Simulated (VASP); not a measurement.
The run uses PBE GGA with VASP's PBE PAW potentials (set 64) (plane waves; VASP).

VASP input:

POSCAR:
```
MgI2
1
    4.1524640000     0.0000000000     0.0000000000
   -2.0762320000     3.5961390000     0.0000000000
    0.0000000000     0.0000000000     7.0325410000
Mg I
1 2
Direct
  0.0000000000   0.0000000000   0.0000000000
  0.3333330000   0.6666670000   0.2340800000
  0.6666670000   0.3333330000   0.7659200000
```

**INCAR**
```
# general
SYSTEM =MgI2
PREC   =Accurate
ENCUT  =180
LREAL  =F
LASPH  =T

# electronic loop
EDIFF  =1E-03
NELM   =100
ALGO   =Normal
LMAXMIX=4

# smearing
ISMEAR =0
SIGMA  =0.5

# functional
GGA    =PE

# ions
ISIF   =2

# output
LWAVE  =F
LCHARG =F
```

KPOINTS:
```
Automatic mesh
0
Gamma
3 3 3
0 0 0
```

POTCAR, in this order: Mg I (PBE.64 set). Program: vasp_std.

Q: What will the output report for the number of irreducible k-points (NKPTS), largest plane-wave count, number of space-group operations, FFT grid (NGX, NGY, NGZ)?

A: 
| Quantity | Result |
|---|---|
| number of irreducible k-points (NKPTS) | 7 |
| largest plane-wave count | 586 |
| number of space-group operations | 12 |
| FFT grid (NGX, NGY, NGZ) | 18 × 18 × 32 |

The structure comes from a computed database's MgI2 entry; how it stands against other phases isn't given here. The cell was not relaxed at this level. The k-mesh is coarse (spacing up to 0.58 per Å, 2π included), so energies from this run may not be converged in it; the counts above are set by the input and don't depend on convergence. The run is one of a series of settings (EDIFF = 1E-03, ENCUT = 180, SIGMA = 0.5, KPOINTS 3×3×3 Γ-centred mesh against the base run), some of them coarse on purpose.
